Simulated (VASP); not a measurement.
# LuAg3 (P1) in VASP: further runs

Runs on LuAg3. Level: PBE. Tasks: single point.

All numbers are computed with VASP 6.6.1; they aren't measurements. Logs are shortened: lines on timing, memory, paths and dates and some standing lists are left out, and cuts for length are marked.

## Step 1: The cell of the first run

The typed cell holds 4 atoms: a = 4.226 Å, b = 4.226 Å, c = 4.226 Å, α = 90.00°, β = 90.00°, γ = 90.00°.

## Step 2: Single point, PBE

The input, INCAR:

```
SYSTEM = LuAg3
ALGO     = Normal         ! electronic algorithm
EDIFF    = 1E-6           ! SCF threshold, eV
ENCUT    = 520            ! plane-wave cutoff, eV
GGA      = PE             ! functional
GGA_COMPAT= .False.      
ISIF     = 2              ! what is computed and relaxed
ISMEAR   = -1             ! smearing method
LASPH    = .True.         ! aspherical terms in the spheres
LCHARG   = .False.        ! write CHGCAR
LREAL    = .False.        ! projectors in reciprocal space
LWAVE    = .False.        ! write WAVECAR
NBANDS   = 37             ! bands
NELM     = 120            ! most SCF steps
PREC     = Accurate       ! precision mode
SIGMA    = 0.05           ! smearing width, eV
```

The input, KPOINTS:

```
k-points
0
Gamma
  4 4 4
  0 0 0
```

The input, POSCAR:

```
LuAg3
1.0
    4.2264020000      0.0000000000      0.0000000000
    0.0000000000      4.2264020000      0.0000000000
    0.0000000000      0.0000000000      4.2264020000
Lu Ag
1 3
Direct
   -0.0040528563      0.0164373857     -0.0032415279
    0.0082275657      0.4883558166      0.5217672148
    0.4877969488     -0.0022028193      0.4907173998
    0.5105493988      0.4871848442     -0.0072264777
```

Potentials or basis: VASP PAW PBE potentials, release 64 (Lu, Ag).

The run is started by

```bash
cat potpaw_PBE.64/Lu/POTCAR potpaw_PBE.64/Ag/POTCAR > POTCAR
mpirun -np 1 vasp_std > vasp.out
```

OUTCAR:

```text
SYSTEM = LuAg3
   EDIFF = 1E-6
   ENCUT = 520
   GGA = PE
   ISIF = 2
   ISMEAR = -1
   LASPH = .True.
   LREAL = .False.
   NELM = 120
   PREC = Accurate

 ion  position               nearest neighbor table
   1  0.996  0.016  0.997-   2 2.83   4 2.86   3 2.95   4 2.95   3 2.98   2 2.98   3 3.00   2 3.00
                             3 3.03   4 3.04   4 3.12   2 3.15
   2  0.008  0.488  0.522-   1 2.83   4 2.90   3 2.90   4 2.91   3 2.96   1 2.98   1 3.00   3 3.03
                             4 3.07   3 3.08   4 3.08   1 3.15
   3  0.488  0.998  0.491-   2 2.90   1 2.95   4 2.95   2 2.96   4 2.96   1 2.98   1 3.00   4 3.02
                             2 3.03   4 3.03   1 3.03   2 3.08
   4  0.511  0.487  0.993-   1 2.86   2 2.90   2 2.91   1 2.95   3 2.95   3 2.96   3 3.02   3 3.03
                             1 3.04   2 3.07   2 3.08   1 3.12

  LATTYP: Found a simple cubic cell.
 ALAT       =     4.2264020000

  Lattice vectors:

 A1 = (   4.2264020000,   0.0000000000,   0.0000000000)
 A2 = (   0.0000000000,   4.2264020000,   0.0000000000)
 A3 = (   0.0000000000,   0.0000000000,   4.2264020000)

Analysis of symmetry for initial positions (statically):
=====================================================================
 Subroutine PRICEL returns:
 Original cell was already a primitive cell.

 Routine SETGRP: Setting up the symmetry group for a
 simple cubic supercell.

 Subroutine GETGRP returns: Found  1 space group operations
 (whereof  1 operations were pure point group operations)
 out of a pool of 48 trial point group operations.

The static configuration has the point symmetry C_1 .

Analysis of symmetry for dynamics (positions and initial velocities):
=====================================================================
 Subroutine PRICEL returns:
 Original cell was already a primitive cell.

 Routine SETGRP: Setting up the symmetry group for a
 simple cubic supercell.

 Subroutine GETGRP returns: Found  1 space group operations
 (whereof  1 operations were pure point group operations)
 out of a pool of 48 trial point group operations.

The dynamic configuration has the point symmetry C_1 .

 Subroutine INISYM returns: Found  1 space group operations
 (whereof  1 operations are pure point group operations),
 and found     1 'primitive' translations

----------------------------------------------------------------------------------------

                                     Primitive cell

  volume of cell :      75.4940

  direct lattice vectors                    reciprocal lattice vectors
     4.226402000  0.000000000  0.000000000     0.236607876  0.000000000  0.000000000
     0.000000000  4.226402000  0.000000000     0.000000000  0.236607876  0.000000000
     0.000000000  0.000000000  4.226402000     0.000000000  0.000000000  0.236607876

  length of vectors
     4.226402000  4.226402000  4.226402000     0.236607876  0.236607876  0.236607876

  position of ions in fractional coordinates (direct lattice)
     0.995947144  0.016437386  0.996758472
     0.008227566  0.488355817  0.521767215
     0.487796949  0.997797181  0.490717400
     0.510549399  0.487184844  0.992773522

  ion indices of the primitive-cell ions
   primitive index   ion index
                 1           1
                 2           2
                 3           3
                 4           4

----------------------------------------------------------------------------------------

 KPOINTS: k-points

Automatic generation of k-mesh.
 Grid dimensions read from file:
 generate k-points for:    4    4    4

 Generating k-lattice:

  Cartesian coordinates                     Fractional coordinates (reciprocal lattice)
     0.059151969  0.000000000  0.000000000     0.250000000  0.000000000  0.000000000
     0.000000000  0.059151969  0.000000000     0.000000000  0.250000000  0.000000000
     0.000000000  0.000000000  0.059151969     0.000000000  0.000000000  0.250000000

  Length of vectors
     0.059151969  0.059151969  0.059151969

  Shift w.r.t. Gamma in fractional coordinates (k-lattice)
     0.000000000  0.000000000  0.000000000

 Subroutine IBZKPT returns following result:
 ===========================================

 Found     36 irreducible k-points:

 Following reciprocal coordinates:
            Coordinates               Weight
  0.000000  0.000000  0.000000      1.000000
  0.250000  0.000000  0.000000      2.000000
  0.000000  0.250000  0.000000      2.000000
  0.000000  0.000000  0.250000      2.000000
  0.500000  0.000000  0.000000      1.000000
  0.000000  0.500000  0.000000      1.000000
[... 16 lines left out ...]
  0.250000  0.250000  0.250000      2.000000
 -0.250000  0.250000  0.250000      2.000000
 [... further k-points ...]
   k-points           NKPTS =     36   k-points in BZ     NKDIM =     36   number of bands    NBANDS=     37
   number of dos      NEDOS =    301   number of ions     NIONS =      4
   total plane-waves  NPLWV =  32768
   dimension x,y,z NGX =    32 NGY =   32 NGZ =   32
   dimension x,y,z NGXF=    64 NGYF=   64 NGZF=   64
   ions per type =               1   3
   NGX,Y,Z   is equivalent  to a cutoff of  12.59, 12.59, 12.59 a.u.
   NGXF,Y,Z  is equivalent  to a cutoff of  25.17, 25.17, 25.17 a.u.
 SYSTEM =  LuAg3
   PREC   = accura    normal or accurate (medium, high low for compatibility)
   ISTART =      0    job   : 0-new  1-cont  2-samecut
   ICHARG =      2    charge: 1-file 2-atom 10-const
   ISPIN  =      1    spin polarized calculation?
   LNONCOLLINEAR =      F non collinear calculations
   LSORBIT =      F    spin-orbit coupling
   LASPH  =      T    aspherical Exc in radial PAW
   ENCUT  =  520.0 eV  38.22 Ry    6.18 a.u.   7.86  7.86  7.86*2*pi/ulx,y,z
   NELM   =    120;   NELMIN=  2; NELMDL= -5     # of ELM steps
   EDIFF  = 0.1E-05   stopping-criterion for ELM
   LREAL  =      F    real-space projection
   EDIFFG = 0.1E-04   stopping-criterion for IOM
   NSW    =      0    number of steps for IOM
   IBRION =     -1    ionic relax: 0-MD 1-quasi-New 2-CG
   NFREE  =      0    steps in history (QN), initial steepest desc. (CG)
   ISIF   =      2    stress and relaxation
   ISYM   =      2    0-nonsym 1-usesym 2-fastsym
   POTIM  = 0.5000    time-step for ionic-motion
   TEBEG  =    0.0;   TEEND  =   0.0 temperature during run
   PSTRESS=    0.0 pullay stress
   NELECT =      58.0000    total number of electrons
   NUPDOWN=      -1.0000    fix difference up-down
   EMIN   =  10.00;   EMAX   =-10.00  energy-range for DOS
   EFERMI =   0.00;   METHOD = LEGACY
   ISMEAR =    -1;   SIGMA  =   0.05  broadening in eV -4-tet -1-fermi 0-gaus
   EFERMI_NEDOS =   21; number of points for ismear=-14 and -15
   IALGO  =     38    algorithm
   IMIX   =      4    mixing-type and parameters
     AMIX     =   0.40;   BMIX     =  1.00
     AMIX_MAG =   1.60;   BMIX_MAG =  1.00
  volume/ion in A,a.u.               =      18.87       127.36
  Fermi-wavevector in a.u.,A,eV,Ry     =   1.499386  2.833428 30.588039  2.248157
  Thomas-Fermi vector in A             =   2.611022
   LORBIT       =      0    0 simple, 1 ext, 2 COOP (PROOUT), +10 PAW based schemes
   GGA     = PE    functional components
   LHFCALC =     F    Hartree Fock is set to
   AEXX    =    0.0000 exact exchange contribution
   IVDW    =     0    specifies the selected vdW correction
   LEPSILON=     F    determine dielectric tensor
   LRPA    =     F    only Hartree local field effects (RPA)
 non-spin polarized calculation
  energy-cutoff  :      520.00
  volume of cell :       75.49
 maximum number of plane-waves:      2048
   NGX = 15   NGY = 15   NGZ = 15

 number of electron      57.9999994 magnetization

 Free energy of the ion-electron system (eV)
  ---------------------------------------------------
  ext. energy  EPLUGINS =         0.00000000
  ---------------------------------------------------
  free energy    TOTEN  =       -12.96911127 eV

  energy without entropy =      -12.95427167  energy(sigma->0) =      -12.96169147

 E-fermi :   7.1928     XC(G=0): -12.0110

 val. band max:        7.1742829340   @ k =   0.5000   0.5000   0.5000
 cond. band min:       7.2563829722   @ k =   0.2500   0.2500   0.5000
 fundamental gap:      0.0821000382
 Fermi energy:         7.1928162924

 k-point     1 :       0.0000    0.0000    0.0000
  band No.  band energies     occupation
      1     -49.6665      2.00000
      2     -20.3490      2.00000
      3     -20.3427      2.00000
      4     -20.3382      2.00000
      5      -0.6918      2.00000
      6       0.6654      2.00000
[... 29 lines left out ...]
     36      14.3209      0.00000
     37      15.5779      0.00000

 k-point     2 :       0.2500    0.0000    0.0000
  band No.  band energies     occupation
      1     -49.6662      2.00000
      2     -20.3647      2.00000
      3     -20.3494      2.00000
      4     -20.3398      2.00000
      5      -0.0400      2.00000
      6       0.8551      2.00000
[... 29 lines left out ...]
     36      13.3074      0.00000
     37      14.9408      0.00000

 k-point     3 :       0.0000    0.2500    0.0000
  band No.  band energies     occupation
      1     -49.6662      2.00000
      2     -20.3670      2.00000
      3     -20.3438      2.00000
      4     -20.3429      2.00000
      5      -0.0422      2.00000
      6       0.8409      2.00000
[... 29 lines left out ...]
     36      13.2769      0.00000
     37      14.9534      0.00000

 k-point     4 :       0.0000    0.0000    0.2500
  band No.  band energies     occupation
      1     -49.6662      2.00000
      2     -20.3660      2.00000
      3     -20.3462      2.00000
      4     -20.3416      2.00000
      5      -0.0415      2.00000
      6       0.8514      2.00000
[... 29 lines left out ...]
     36      13.2936      0.00000
     37      14.9703      0.00000
[... 683 lines left out ...]
      1     -49.6654      2.00000
      2     -20.3795      2.00000
      3     -20.3781      2.00000
      4     -20.3469      2.00000
      5       1.2704      2.00000
      6       1.2941      2.00000
[... 29 lines left out ...]
     36      14.8766      0.00000
     37      15.0142      0.00000

 k-point    23 :       0.2500    0.2500    0.2500
  band No.  band energies     occupation
      1     -49.6656      2.00000
      2     -20.3655      2.00000
      3     -20.3620      2.00000
      4     -20.3584      2.00000
      5       0.7039      2.00000
      6       0.9662      2.00000
[... 29 lines left out ...]
     36      13.6088      0.00000
     37      14.5425      0.00000

 k-point    24 :      -0.2500    0.2500    0.2500
  band No.  band energies     occupation
      1     -49.6656      2.00000
      2     -20.3670      2.00000
      3     -20.3636      2.00000
      4     -20.3554      2.00000
      5       0.7050      2.00000
      6       0.9720      2.00000
[... 29 lines left out ...]
     36      13.5994      0.00000
     37      14.4553      0.00000

 [... further k-points ...]
[... 5 lines left out ...]
  --------------------------------------------------------------------------------------
  -------------------------------------------------------------------------------------
  Total        3.9222309      3.8665526      3.8631463     -0.1378202     -0.1965501     -0.0313966
  in kB       83.2398589     82.0582201     81.9859307     -2.9249012     -4.1713009     -0.6663163
  external PRESSURE =      82.4280032 kB  Pullay stress =       0.0000000 kB

 VOLUME and BASIS-vectors are now :
 -----------------------------------------------------------------------------
  energy-cutoff  :      520.00
  volume of cell :       75.49
      direct lattice vectors                 reciprocal lattice vectors
     4.226402000  0.000000000  0.000000000     0.236607876  0.000000000  0.000000000
     0.000000000  4.226402000  0.000000000     0.000000000  0.236607876  0.000000000
     0.000000000  0.000000000  4.226402000     0.000000000  0.000000000  0.236607876

 POSITION                                       TOTAL-FORCE (eV/Angst)
 -----------------------------------------------------------------------------------
      4.20927      0.06947      4.21270         0.063175     -0.814995      0.309848
      0.03477      2.06399      2.20520        -0.087782      0.506169     -0.577760
      2.06163      4.21709      2.07397         0.249991     -0.206119      0.076415
      2.15779      2.05904      4.19586        -0.225383      0.514945      0.191497
 -----------------------------------------------------------------------------------
    total drift:                               -0.000404     -0.000097     -0.000327

  FREE ENERGIE OF THE ION-ELECTRON SYSTEM (eV)
  ---------------------------------------------------
  free  energy   TOTEN  =       -12.9691112672 eV

  energy  without entropy=      -12.9542716714  energy(sigma->0) =      -12.96169147
```

Run time: 98 s. Hardware: 1 thread of Intel Xeon (Emerald Rapids), shared host; peak memory 0.24 GiB.

What came out:

| Property | Result |
| --- | --- |
| Free energy | -12.9691 eV |
| Pressure | 8.2 GPa |
| Largest force | 0.874 eV/Å |
| Band gap on the k mesh | zero (bands 29 and 30 overlap by 2.31 eV) |

Forces on the atoms (eV/Å):
```
Lu   0.063 -0.815  0.310
Ag  -0.088  0.506 -0.578
Ag   0.250 -0.206  0.076
Ag  -0.225  0.515  0.191
```

Stress tensor (GPa, compression positive):
```
 8.32 -0.29 -0.07
-0.29  8.21 -0.42
-0.07 -0.42  8.20
```

Caveat: the k points lie up to 0.37 Å⁻¹ apart, too coarse for converged energies and pressures of a metal; spin-orbit coupling is left out, which moves the levels of the heavy elements.

## Step 3: Single point, PBE

The input, INCAR:

```
  PREC = Accurate
  ENCUT = 520
  EDIFF = 1E-6
  ISMEAR = -1
  SIGMA = 0.05
  LREAL = False
  LASPH = True
  NELM = 120
  ALGO = Normal
  ISIF = 2
  LWAVE = False
  LCHARG = False
  GGA = PE
  NBANDS = 37
  GGA_COMPAT = False
```

The input, KPOINTS:

```
Automatic mesh
0
Gamma
  4 4 4
```

The input, POSCAR:

```
LuAg3
1.0
    4.2264020000      0.0000000000      0.0000000000
    0.0000000000      4.2264020000      0.0000000000
    0.0000000000      0.0000000000      4.2264020000
Lu Ag
1 3
Direct
   -0.0059781346      0.0233482286     -0.0043654153
    0.0121003634      0.4838569544      0.5311316813
    0.4823585168     -0.0038550521      0.4862741405
    0.5152380204      0.4821264044     -0.0103250945
```

Potentials or basis: VASP PAW PBE potentials, release 64 (Lu, Ag).

The run is started by

```bash
cat potpaw_PBE.64/Lu/POTCAR potpaw_PBE.64/Ag/POTCAR > POTCAR
mpirun -np 1 vasp_std > vasp.out
```

Run time: 75 s. Hardware: 1 thread of Intel Xeon (Emerald Rapids), shared host; peak memory 0.24 GiB.

The run converged. Its results:

| Quantity | Value |
| --- | --- |
| Free energy | -12.8670 eV |
| Pressure | 9.0 GPa |
| Largest force | 1.270 eV/Å |
| Band gap on the k mesh | zero (bands 29 and 30 overlap by 2.31 eV) |

Forces on the atoms (eV/Å):
```
Lu   0.101 -1.180  0.459
Ag  -0.113  0.736 -0.851
Ag   0.357 -0.287  0.118
Ag  -0.345  0.730  0.274
```

Stress tensor (GPa, compression positive):
```
 9.13 -0.58 -0.13
-0.58  8.91 -0.85
-0.13 -0.85  8.86
```

Levels at points of the mesh, in eV from the Fermi level:
```tsv
k point	band 26	band 27	band 28	band 29	band 30	band 31	band 32	band 33
(0.00, 0.00, 0.00)	-3.63	-3.59	0.76	1.14	1.46	1.48	1.87	3.92
(0.50, 0.00, 0.00)	-4.20	-4.05	-3.60	0.68	0.74	0.84	2.93	3.76
(0.00, 0.50, 0.00)	-4.15	-4.14	-3.63	0.71	0.75	0.89	3.00	3.81
(0.00, 0.00, 0.50)	-4.23	-4.04	-3.62	0.71	0.76	0.87	2.95	3.79
(0.50, 0.50, 0.00)	-4.43	-3.88	-2.54	-1.19	-1.17	1.52	1.56	3.41
(0.00, 0.50, 0.50)	-4.35	-3.88	-2.56	-1.18	-1.14	1.50	1.51	3.39
(0.50, 0.00, 0.50)	-4.35	-3.90	-2.54	-1.19	-1.16	1.53	1.54	3.44
(0.50, 0.50, 0.50)	-3.85	-0.83	-0.46	-0.37	-0.36	-0.12	-0.04	0.06
```

Caveat: the k points lie up to 0.37 Å⁻¹ apart, too coarse for converged energies and pressures of a metal; spin-orbit coupling is left out, which moves the levels of the heavy elements; forces of over 1 eV/Å act on the atoms, so gaps and moduli don't describe the material at rest.

The gap in the log of VASP goes by the Fermi energy; the results here count the filled bands.